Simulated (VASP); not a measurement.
All values below come from PBE GGA, VASP's PBE PAW potentials (set 64) (plane waves; VASP).

Gaps are without spin-orbit coupling.

Q: Order these relaxed crystals by band gap, smallest first: AgI, F-43m (216); SiO2, P4_12_12 (92); K2S, Fm-3m (225); MgF2, P4_2/mnm (136).

A: AgI, F-43m (216) (1.34 eV), K2S, Fm-3m (225) (2.32 eV), SiO2, P4_12_12 (92) (5.54 eV), MgF2, P4_2/mnm (136) (6.85 eV)
